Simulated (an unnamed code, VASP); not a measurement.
# TeMoS (2H-MoSTe, 1 layer): VASP beside the unnamed code, part 2 of 2

Aim: how closely do two programs agree when they are given the same cell, functional and k mesh? Of the first pair: The structure shown is the start of the unnamed-code relaxation below; VASP solves that cell, so the two are compared at the walk's first step.

VASP 6.6.1 and the unnamed code.

So far: Set-up; the unnamed code: relaxation, PBE; VASP: single point, PBE, start cell, pair 1.

**3. VASP: single point, PBE, start cell, pair 1 (continued)**

Level of this step: PBE, no spin polarisation; plane waves and PAW (Te, Mo_sv, S) (VASP).

Numbers of over 12 decimals in the logs are rounded to 6 here.

Parts of OUTCAR (step 3):

```text
ion  position               nearest neighbor table
   1  0.333  0.667  0.405-   2 2.79   2 2.79   2 2.79
   2  0.000  0.000  0.513-   3 2.46   3 2.46   3 2.46   1 2.79   1 2.79   1 2.79
   3  0.333  0.667  0.595-   2 2.46   2 2.46   2 2.46

  LATTYP: Found a hexagonal cell.
 ALAT       =     3.3650000000
 C/A-ratio  =     5.4975786033

 Subroutine GETGRP returns: Found  6 space group operations
 (whereof  6 operations were pure point group operations)

The static configuration has the point symmetry C_3v.

 Found     19 irreducible k-points:

   k-points           NKPTS =     19   k-points in BZ     NKDIM =     19   number of bands    NBANDS=     19

   dimension x,y,z NGX =    24 NGY =   24 NGZ =  126
   dimension x,y,z NGXF=    48 NGYF=   48 NGZF=  252

   ENCUT  =  400.0 eV  29.40 Ry    5.42 a.u.   5.49  5.49 30.17*2*pi/ulx,y,z

   NELECT =      26.0000    total number of electrons

 k-points in reciprocal lattice and weights: Automatic mesh
   0.00000000  0.00000000  0.00000000       0.007
   0.08333333  0.00000000  0.00000000       0.042
   0.16666667  0.00000000  0.00000000       0.042
   0.25000000  0.00000000  0.00000000       0.042
   0.33333333  0.00000000  0.00000000       0.042
   0.41666667  0.00000000  0.00000000       0.042
   0.50000000  0.00000000  0.00000000       0.021
   0.08333333  0.08333333  0.00000000       0.042
   0.16666667  0.08333333  0.00000000       0.083
[...]
0.33333333  0.25000000  0.00000000       0.083
   0.33333333  0.33333333  0.00000000       0.014

 dipolmoment           0.000000      0.000000      0.082089 electrons x Angstroem

 average (electrostatic) potential at core
       1 -95.0745       2 -82.3545       3 -91.9750

 E-fermi :  -0.1046

 k-point     1 :       0.0000    0.0000    0.0000
  band No.  band energies     occupation
    ...
      9      -3.1149      2.00000
     10      -3.1149      2.00000
     11      -1.3499      2.00000
     12      -1.3499      2.00000
     13      -0.5904      1.99988
     14       1.9178      0.00000
     15       1.9178      0.00000
     16       2.8623      0.00000
     17       2.8623      0.00000
     18       3.1009      0.00000
    ...

 k-point     2 :       0.0833    0.0000    0.0000
  band No.  band energies     occupation
    ...
      9      -3.0817      2.00000
     10      -2.9907      2.00000
     11      -1.5248      2.00000
     12      -1.4240      2.00000
     13      -0.6109      1.99992
     14       1.7834      0.00000
     15       1.9612      0.00000
     16       2.2187      0.00000
     17       2.7314      0.00000
     18       3.2614      0.00000
    ...

 k-point     3 :       0.1667    0.0000    0.0000
  band No.  band energies     occupation
    ...
      9      -3.0387      2.00000
     10      -3.0167      2.00000
     11      -2.0060      2.00000
     12      -1.5308      2.00000
     13      -0.8056      2.00000
     14       1.1305      0.00000
     15       1.7714      0.00000
     16       1.8497      0.00000
     17       2.6363      0.00000
     18       3.6310      0.00000
    ...

  Total       -1.0835292     -1.0835289     -2.9711990      0.0000000      0.0000000     -0.0000000
  in kB       -9.5696047     -9.5696015    -26.2412856      0.0000000      0.0000000     -0.0000000
  external PRESSURE =     -15.1268306 kB  Pullay stress =       0.0000000 kB

  energy-cutoff  :      400.00
  volume of cell :      181.41
      direct lattice vectors                 reciprocal lattice vectors
     3.365000000  0.000000000  0.000000000     0.297176820  0.171575146  0.000000000
    -1.682500000  2.914175000  0.000000000     0.000000000  0.343150291  0.000000000
     0.000000000  0.000000000 18.499352000     0.000000000  0.000000000  0.054055947

 POSITION                                       TOTAL-FORCE (eV/Angst)
 -----------------------------------------------------------------------------------
      0.00000      1.94278      7.50000        -0.000000     -0.000000      1.011628
      0.00000      0.00000      9.49684         0.000000     -0.000000     -0.452329
      0.00000      1.94278     10.99935        -0.000000      0.000000     -0.559299
 -----------------------------------------------------------------------------------
    total drift:                               -0.000000     -0.000511      0.000284

  FREE ENERGIE OF THE ION-ELECTRON SYSTEM (eV)
  ---------------------------------------------------
  free  energy   TOTEN  =       -19.6765716597 eV

  energy  without entropy=      -19.6765658792  energy(sigma->0) =      -19.67656877

 vacuum level on the upper side and lower side of the slab         5.294         3.779

 total charge
# of ion       s       p       d       tot
------------------------------------------
    1        1.390   1.958   0.060   3.408
    2        2.255   6.158   3.872  12.285
    3        1.358   2.307   0.000   3.665
--------------------------------------------------
tot          5.003  10.423   3.933  19.358

[... 3 further parts left out ...]
```

This run has no spin polarisation, so a moment on Mo, if there is one, isn't seen. The gap is read on the k-mesh alone, so it is an upper bound where the band edges lie off the mesh.

**4. Comparison**

Known differences besides the potentials themselves: the data sets hold 36 valence electrons in the unnamed code (on its default PAW (the set named soft_2) files) and 26 in VASP; the cutoff is 420 eV in the unnamed code and 400 eV in VASP. Total energies have different zeros and are not compared.

Forces (eV/Å; atoms numbered as in POSCAR):

```
atom       unnamed x, y, z          VASP x, y, z
 Te1   0.000, 0.000, 1.018   0.000, 0.000, 1.012
 Mo2  0.000, 0.000, -0.460  0.000, 0.000, -0.452
  S3  0.000, 0.000, -0.557  0.000, 0.000, -0.559
```

The forces differ by 3.4 meV/Å r.m.s., which is 0.8 % of the r.m.s. force of 0.414 eV/Å (both taken over all components). Where the cell holds vacuum, a pressure given here is an average over it and none of the material.

**5. The unnamed code: relaxation, PBE**

This run makes the geometry at which the two programs are then compared.

The structure compared here is the end of the unnamed-code relaxation.

This is the run of step 2 again, met here at its other cell.

**6. VASP: single point, PBE, cell relaxed in part, pair 2**

The same cell, functional, mesh and smearing now go to VASP, with its own data sets.

File INCAR:

```
SYSTEM = TeMoS
PREC = Accurate
ENCUT = 500
EDIFF = 1E-06
NELM = 120
ISMEAR = -1
SIGMA = 0.05
LREAL = .FALSE.
ALGO = Normal
GGA = PE
NBANDS = 19
LASPH = .TRUE.
LORBIT = 11
LWAVE = .FALSE.
LCHARG = .FALSE.
ISIF = 2
LDIPOL = .TRUE.
IDIPOL = 3
DIPOL = 0.5 0.5 0.505
LVHAR = .TRUE.
GGA_COMPAT = .FALSE.
EFERMI = MIDGAP
NELMDL = -8
```

File POSCAR:

```
TeMoS
1.0
    3.3672726401      0.0000000000      0.0000000000
   -1.6836363200      2.9161436478      0.0000000000
    0.0000000000      0.0000000000     18.4993515543
Te Mo S
1 1 1
Direct
    0.3333333333      0.6666666667      0.4093241513
    0.0000000000      0.0000000000      0.5122400429
    0.3333333333      0.6666666667      0.5917967417
```

File KPOINTS:

```
Automatic mesh
0
Gamma
12 12 1
0 0 0
```

Potentials, in the order of the species: Te, Mo_sv and S (PBE family, release 64).

On the command line:

```bash
> mpirun -np 1 vasp_std
```

Output:

```text
[... set-up lines as in an earlier step ...]
 entering main loop
       N       E                     dE             d eps       ncg     rms          rms(c)
DAV:   1     0.134200576990E+03    0.13420E+03   -0.13266E+04  1002   0.105E+03
DAV:   2    -0.112240876352E+02   -0.14542E+03   -0.14225E+03   971   0.220E+02
DAV:   3    -0.207615255038E+02   -0.95374E+01   -0.94600E+01   990   0.501E+01
DAV:   4    -0.209312206197E+02   -0.16970E+00   -0.16949E+00  1046   0.694E+00
[...]
DAV:  25    -0.197358285571E+02   -0.10131E-04   -0.86703E-07   658   0.362E-03    0.278E-03
DAV:  26    -0.197358297143E+02   -0.11571E-05   -0.46728E-08   557   0.113E-03    0.195E-03
DAV:  27    -0.197358298995E+02   -0.18530E-06   -0.12388E-08   481   0.596E-04
   1 F= -.19735830E+02 E0= -.19735828E+02  d E =-.287321E-05
```

OUTCAR, selected parts (step 6):

```text
  Total       -0.0209293     -0.0209293     -0.0055345     -0.0000000      0.0000000     -0.0000000
  in kB       -0.1845959     -0.1845959     -0.0488141     -0.0000000      0.0000000     -0.0000000
  external PRESSURE =      -0.1393353 kB  Pullay stress =       0.0000000 kB

 POSITION                                       TOTAL-FORCE (eV/Angst)
 -----------------------------------------------------------------------------------
     -0.00000      1.94410      7.57223        -0.000000      0.000000     -0.007589
      0.00000      0.00000      9.47611         0.000000     -0.000000      0.012631
     -0.00000      1.94410     10.94786         0.000000     -0.000000     -0.005042
 -----------------------------------------------------------------------------------
    total drift:                                0.000000     -0.000000     -0.000161

  FREE ENERGIE OF THE ION-ELECTRON SYSTEM (eV)
  ---------------------------------------------------
  free  energy   TOTEN  =       -19.7358298995 eV

  energy  without entropy=      -19.7358270263  energy(sigma->0) =      -19.73582846

[... 1 part as in an earlier step ...]

[... 2 further parts left out ...]
[key lines of the parts left out:]
E-fermi :  -0.0596
```

**7. Comparison**

What differs besides the data sets and the points named for the pairs above, as far as they apply: the data sets hold 36 valence electrons in the unnamed code (on its default PAW (the set named soft_2) files) and 26 in VASP; the cutoff is 420 eV in the unnamed code and 500 eV in VASP; the unnamed code's pressure holds a Pulay correction, VASP's none. Total energies have different zeros and are not compared.

Compared:

```
              quantity  unnamed  VASP  difference
        pressure (GPa)    0.00  -0.01       +0.01
gap on the k mesh (eV)   1.000  1.010      -0.010
```

The largest component of a force difference here is 16 meV/Å. A gap on the mesh is an upper bound, since the band edges may lie between its points. Where the cell holds vacuum, a pressure given here is an average over it and none of the material.

**8. Results**

| Quantity | Value |
| --- | --- |
| r.m.s. force difference (single point, PBE, start cell, pair 1) | 0.83 % of the r.m.s. force |
| difference in gap on the k mesh (single point, PBE, cell relaxed in part, pair 2) | -0.0097 eV |
| r.m.s. force difference (single point, PBE, cell relaxed in part, pair 2) | 6.5 meV/Å |

**Reading.** The r.m.s. force difference is 6.5 meV/Å (single point, PBE, cell relaxed in part, pair 2), within the 12 meV/Å picked in this series as the mark of a large difference. The data sets hold unlike numbers of valence electrons (36 in the unnamed code and 26 in VASP), so part of the differences may come from the potentials. How closely two codes agree says nothing of how well the functional describes the real material.

[Lines on the potential files, build, host, timing and source positions are cut from VASP's logs without a mark.]

[Logs are printed without paths, hosts, clocks, repeated set-up lines and the standing remarks that a program may print on its own settings, such as how far it seeks lower states.]

[Hosts, paths, dates, database ids (printed as entryN), source tags and the programs' standing remarks are cut or masked in the printed files.]

[VASP runs that did not converge can be left out without a line of their own.]
